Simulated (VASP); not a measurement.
# SrScSe3 (Pm-3m) in VASP: notebook

SrScSe3 is run at these levels: PBEsol; tasks: single point.

All numbers are computed with VASP 6.6.1; they aren't measurements. Logs are shortened: lines on timing, memory, paths and dates and some standing lists are left out, and cuts for length are marked.

### Step 1. The cell of the first run

The structure is cubic, space group Pm-3m (No. 221). The conventional cell has a = 5.146 Å, b = 5.146 Å, c = 5.146 Å, α = 90.00°, β = 90.00°, γ = 90.00°. Within 4.8 Å of Sr (site symmetry m-3m) lie 12 Se at 3.64 Å and 8 Sc at 4.46 Å. Sc (site symmetry m-3m) has 6 Se at 2.57 Å within 3.4 Å. Se (site symmetry 4/mmm) has 2 Sc at 2.57 Å within 3.4 Å.

### Step 2. Single point, PBEsol

The input, INCAR:

```
  ALGO = Normal
  EDIFF = 1E-6
  ENCUT = 500
  GGA = PS
  GGA_COMPAT = False
  ISIF = 2
  ISMEAR = 0
  LASPH = True
  LCHARG = True
  LELF = True
  LREAL = False
  LVHAR = True
  LWAVE = False
  NBANDS = 28
  NELM = 120
  PREC = Accurate
  SIGMA = 0.1
```

The input, KPOINTS:

```
k-points
0
Gamma
  5 5 5
```

The input, POSCAR:

```
SrScSe3
1.0
    5.1456780914      0.0000000000      0.0000000000
    0.0000000000      5.1456780914      0.0000000000
    0.0000000000      0.0000000000      5.1456780914
Sr Sc Se
1 1 3
Direct
    0.0000000000      0.0000000000      0.0000000000
    0.5000000000      0.5000000000      0.5000000000
    0.5000000000      0.5000000000      0.0000000000
    0.0000000000      0.5000000000      0.5000000000
    0.5000000000      0.0000000000      0.5000000000
```

Potentials or basis: VASP PAW PBE potentials, release 64 (Sr_sv, Sc_sv, Se).

Started as:

```
$ cat potpaw_PBE.64/Sr_sv/POTCAR potpaw_PBE.64/Sc_sv/POTCAR potpaw_PBE.64/Se/POTCAR > POTCAR
$ mpirun -np 1 vasp_std > vasp.out
```

OUTCAR:

```text
EDIFF = 1E-6
   ENCUT = 500
   GGA = PS
   ISIF = 2
   ISMEAR = 0
   LASPH = True
   LREAL = False
   NELM = 120
   PREC = Accurate

 ion  position               nearest neighbor table
   1  0.000  0.000  0.000-   3 3.64   4 3.64   5 3.64   4 3.64   5 3.64   3 3.64   4 3.64   4 3.64
                             3 3.64   5 3.64   5 3.64   3 3.64
   2  0.500  0.500  0.500-   3 2.57   4 2.57   5 2.57   3 2.57   5 2.57   4 2.57
   3  0.500  0.500  0.000-   2 2.57   2 2.57   1 3.64   1 3.64   1 3.64   1 3.64
   4  0.000  0.500  0.500-   2 2.57   2 2.57   1 3.64   1 3.64   1 3.64   1 3.64
   5  0.500  0.000  0.500-   2 2.57   2 2.57   1 3.64   1 3.64   1 3.64   1 3.64

  LATTYP: Found a simple cubic cell.
 ALAT       =     5.1456780914

  Lattice vectors:

 A1 = (   5.1456780914,   0.0000000000,   0.0000000000)
 A2 = (   0.0000000000,   5.1456780914,   0.0000000000)
 A3 = (   0.0000000000,   0.0000000000,   5.1456780914)

Analysis of symmetry for initial positions (statically):
=====================================================================
 Subroutine PRICEL returns:
 Original cell was already a primitive cell.

 Routine SETGRP: Setting up the symmetry group for a
 simple cubic supercell.

 Subroutine GETGRP returns: Found 48 space group operations
 (whereof 48 operations were pure point group operations)
 out of a pool of 48 trial point group operations.

The static configuration has the point symmetry O_h .

Analysis of symmetry for dynamics (positions and initial velocities):
=====================================================================
 Subroutine PRICEL returns:
 Original cell was already a primitive cell.

 Routine SETGRP: Setting up the symmetry group for a
 simple cubic supercell.

 Subroutine GETGRP returns: Found 48 space group operations
 (whereof 48 operations were pure point group operations)
 out of a pool of 48 trial point group operations.

The dynamic configuration has the point symmetry O_h .

 Subroutine INISYM returns: Found 48 space group operations
 (whereof 48 operations are pure point group operations),
 and found     1 'primitive' translations

----------------------------------------------------------------------------------------

                                     Primitive cell

  volume of cell :     136.2473

  direct lattice vectors                    reciprocal lattice vectors
     5.145678091  0.000000000  0.000000000     0.194337847  0.000000000  0.000000000
     0.000000000  5.145678091  0.000000000     0.000000000  0.194337847  0.000000000
     0.000000000  0.000000000  5.145678091     0.000000000  0.000000000  0.194337847

  length of vectors
     5.145678091  5.145678091  5.145678091     0.194337847  0.194337847  0.194337847

  position of ions in fractional coordinates (direct lattice)
     0.000000000  0.000000000  0.000000000
     0.500000000  0.500000000  0.500000000
     0.500000000  0.500000000  0.000000000
     0.000000000  0.500000000  0.500000000
     0.500000000  0.000000000  0.500000000

  ion indices of the primitive-cell ions
   primitive index   ion index
                 1           1
                 2           2
                 3           3
                 4           4
                 5           5

----------------------------------------------------------------------------------------

 KPOINTS: k-points

Automatic generation of k-mesh.
 Grid dimensions read from file:
 generate k-points for:    5    5    5

 Generating k-lattice:

  Cartesian coordinates                     Fractional coordinates (reciprocal lattice)
     0.038867569  0.000000000  0.000000000     0.200000000  0.000000000  0.000000000
     0.000000000  0.038867569  0.000000000     0.000000000  0.200000000  0.000000000
     0.000000000  0.000000000  0.038867569     0.000000000  0.000000000  0.200000000

  Length of vectors
     0.038867569  0.038867569  0.038867569

  Shift w.r.t. Gamma in fractional coordinates (k-lattice)
     0.000000000  0.000000000  0.000000000

 Subroutine IBZKPT returns following result:
 ===========================================

 Found     10 irreducible k-points:

 Following reciprocal coordinates:
            Coordinates               Weight
  0.000000  0.000000  0.000000      1.000000
  0.200000  0.000000  0.000000      6.000000
  0.400000  0.000000  0.000000      6.000000
  0.200000  0.200000  0.000000     12.000000
  0.400000  0.200000  0.000000     24.000000
  0.400000  0.400000  0.000000     12.000000
  0.200000  0.200000  0.200000      8.000000
  0.400000  0.200000  0.200000     24.000000
  0.400000  0.400000  0.200000     24.000000
  0.400000  0.400000  0.400000      8.000000
   k-points           NKPTS =     10   k-points in BZ     NKDIM =     10   number of bands    NBANDS=     28
   number of dos      NEDOS =    301   number of ions     NIONS =      5
   total plane-waves  NPLWV =  64000
   dimension x,y,z NGX =    40 NGY =   40 NGZ =   40
   dimension x,y,z NGXF=    80 NGYF=   80 NGZF=   80
   ions per type =               1   1   3
   NGX,Y,Z   is equivalent  to a cutoff of  12.92, 12.92, 12.92 a.u.
   NGXF,Y,Z  is equivalent  to a cutoff of  25.85, 25.85, 25.85 a.u.
 SYSTEM =  unknown system
   PREC   = accura    normal or accurate (medium, high low for compatibility)
   ISTART =      0    job   : 0-new  1-cont  2-samecut
   ICHARG =      2    charge: 1-file 2-atom 10-const
   ISPIN  =      1    spin polarized calculation?
   LNONCOLLINEAR =      F non collinear calculations
   LSORBIT =      F    spin-orbit coupling
   LASPH  =      T    aspherical Exc in radial PAW
   ENCUT  =  500.0 eV  36.75 Ry    6.06 a.u.   9.38  9.38  9.38*2*pi/ulx,y,z
   NELM   =    120;   NELMIN=  2; NELMDL= -5     # of ELM steps
   EDIFF  = 0.1E-05   stopping-criterion for ELM
   LREAL  =      F    real-space projection
   EDIFFG = 0.1E-04   stopping-criterion for IOM
   NSW    =      0    number of steps for IOM
   IBRION =     -1    ionic relax: 0-MD 1-quasi-New 2-CG
   NFREE  =      0    steps in history (QN), initial steepest desc. (CG)
   ISIF   =      2    stress and relaxation
   ISYM   =      2    0-nonsym 1-usesym 2-fastsym
   POTIM  = 0.5000    time-step for ionic-motion
   TEBEG  =    0.0;   TEEND  =   0.0 temperature during run
   PSTRESS=    0.0 pullay stress
   NELECT =      39.0000    total number of electrons
   NUPDOWN=      -1.0000    fix difference up-down
   EMIN   =  10.00;   EMAX   =-10.00  energy-range for DOS
   EFERMI =   0.00;   METHOD = LEGACY
   ISMEAR =     0;   SIGMA  =   0.10  broadening in eV -4-tet -1-fermi 0-gaus
   EFERMI_NEDOS =   21; number of points for ismear=-14 and -15
   IALGO  =     38    algorithm
   IMIX   =      4    mixing-type and parameters
     AMIX     =   0.40;   BMIX     =  1.00
     AMIX_MAG =   1.60;   BMIX_MAG =  1.00
  volume/ion in A,a.u.               =      27.25       183.89
  Fermi-wavevector in a.u.,A,eV,Ry     =   1.078915  2.038853 15.837954  1.164057
  Thomas-Fermi vector in A             =   2.214866
   LORBIT       =      0    0 simple, 1 ext, 2 COOP (PROOUT), +10 PAW based schemes
   GGA     = PS    functional components
   LHFCALC =     F    Hartree Fock is set to
   AEXX    =    0.0000 exact exchange contribution
   IVDW    =     0    specifies the selected vdW correction
   LEPSILON=     F    determine dielectric tensor
   LRPA    =     F    only Hartree local field effects (RPA)
 non-spin polarized calculation
 Gauss-broadening in eV      SIGMA  =   0.10
  energy-cutoff  :      500.00
  volume of cell :      136.25
 maximum number of plane-waves:      3482
 NGX is ok and might be reduce to    40
   NGX = 19   NGY = 19   NGZ = 19

 number of electron      39.0000002 magnetization

 Free energy of the ion-electron system (eV)
  ---------------------------------------------------
  ext. energy  EPLUGINS =         0.00000000
  ---------------------------------------------------
  free energy    TOTEN  =       -27.19891002 eV

  energy without entropy =      -27.19525911  energy(sigma->0) =      -27.19708456

 E-fermi :   2.6044     XC(G=0):  -9.2688

 val. band max:        2.4804011033   @ k =   0.2000   0.0000   0.0000
 cond. band min:       2.7024378135   @ k =   0.0000   0.0000   0.0000
 fundamental gap:      0.2220367102
 Fermi energy:         2.6043932159

 k-point     1 :       0.0000    0.0000    0.0000
  band No.  band energies     occupation
      1     -46.0251      2.00000
      2     -33.0904      2.00000
      3     -24.8077      2.00000
      4     -24.8077      2.00000
      5     -24.8077      2.00000
      6     -15.0274      2.00000
[... 20 lines left out ...]
     27       6.0002      0.00000
     28       6.0002      0.00000

 k-point     2 :       0.2000    0.0000    0.0000
  band No.  band energies     occupation
      1     -46.0251      2.00000
      2     -33.0903      2.00000
      3     -24.8103      2.00000
      4     -24.8076      2.00000
      5     -24.8076      2.00000
      6     -15.0363      2.00000
[... 20 lines left out ...]
     27       6.2268      0.00000
     28       6.5328      0.00000

 k-point     3 :       0.4000    0.0000    0.0000
  band No.  band energies     occupation
      1     -46.0251      2.00000
      2     -33.0901      2.00000
      3     -24.8144      2.00000
      4     -24.8074      2.00000
      5     -24.8074      2.00000
      6     -15.0507      2.00000
[... 20 lines left out ...]
     27       6.5600      0.00000
     28       6.9161      0.00000

 k-point     4 :       0.2000    0.2000    0.0000
  band No.  band energies     occupation
      1     -46.0251      2.00000
      2     -33.0902      2.00000
      3     -24.8102      2.00000
      4     -24.8101      2.00000
      5     -24.8075      2.00000
      6     -15.0362      2.00000
[... 144 lines left out ...]
     27       7.2379      0.00000
     28       7.5356      0.00000

 k-point     9 :       0.4000    0.4000    0.2000
  band No.  band energies     occupation
      1     -46.0252      2.00000
      2     -33.0898      2.00000
      3     -24.8139      2.00000
      4     -24.8139      2.00000
      5     -24.8096      2.00000
      6     -15.0429      2.00000
[... 20 lines left out ...]
     27       7.2083      0.00000
     28       7.2488      0.00000

 k-point    10 :       0.4000    0.4000    0.4000
  band No.  band energies     occupation
      1     -46.0252      2.00000
      2     -33.0896      2.00000
      3     -24.8137      2.00000
      4     -24.8137      2.00000
      5     -24.8137      2.00000
      6     -15.0399      2.00000
[... 20 lines left out ...]
     27       6.7892      0.00000
     28       7.4942      0.00000

------------------------ aborting loop because EDIFF is reached ----------------------------------------

  FORCE on cell =-STRESS in cart. coord.  units (eV):
  Direction    XX          YY          ZZ          XY          YZ          ZX
  --------------------------------------------------------------------------------------
  -------------------------------------------------------------------------------------
  Total       -0.6318997     -0.6318997     -0.6318997      0.0000000     -0.0000000      0.0000000
  in kB       -7.4307194     -7.4307194     -7.4307194      0.0000000     -0.0000000      0.0000000
  external PRESSURE =      -7.4307194 kB  Pullay stress =       0.0000000 kB

 VOLUME and BASIS-vectors are now :
 -----------------------------------------------------------------------------
  energy-cutoff  :      500.00
  volume of cell :      136.25
      direct lattice vectors                 reciprocal lattice vectors
     5.145678091  0.000000000  0.000000000     0.194337847  0.000000000  0.000000000
     0.000000000  5.145678091  0.000000000     0.000000000  0.194337847  0.000000000
     0.000000000  0.000000000  5.145678091     0.000000000  0.000000000  0.194337847

 POSITION                                       TOTAL-FORCE (eV/Angst)
 -----------------------------------------------------------------------------------
      0.00000      0.00000      0.00000         0.000000      0.000000      0.000000
      2.57284      2.57284      2.57284         0.000000      0.000000      0.000000
      2.57284      2.57284      0.00000         0.000000      0.000000      0.000000
      0.00000      2.57284      2.57284         0.000000      0.000000      0.000000
      2.57284      0.00000      2.57284         0.000000      0.000000      0.000000
 -----------------------------------------------------------------------------------
    total drift:                                0.000000      0.000000     -0.000000

  FREE ENERGIE OF THE ION-ELECTRON SYSTEM (eV)
  ---------------------------------------------------
  free  energy   TOTEN  =       -27.1989100157 eV

  energy  without entropy=      -27.1952591101  energy(sigma->0) =      -27.19708456
```

It took 80 s on 1 thread of Intel Xeon 8481C, shared host; peak memory 0.25 GiB.

What came out:

| Property | Result |
| --- | --- |
| Free energy | -27.1989 eV |
| Pressure | -0.7 GPa |
| Band gap on the k mesh | zero (an odd number of electrons rules out a gap without spin polarisation) |

Levels at points of the mesh, in eV from the Fermi level:
```tsv
k point	band 17	band 18	band 19	band 20	band 21	band 22	band 23	band 24
(0.00, 0.00, 0.00)	-0.85	0.10	0.10	0.10	1.47	1.47	1.47	1.99
```

Caveat: the PAW data sets were made with another functional, which shifts forces and pressure a little; an odd number of electrons without spin polarisation forces a metal; a magnetic or distorted state may lie lower.

(Part 1 of 2 ends here.)

The gap in the log of VASP goes by the Fermi energy; the results here count the filled bands.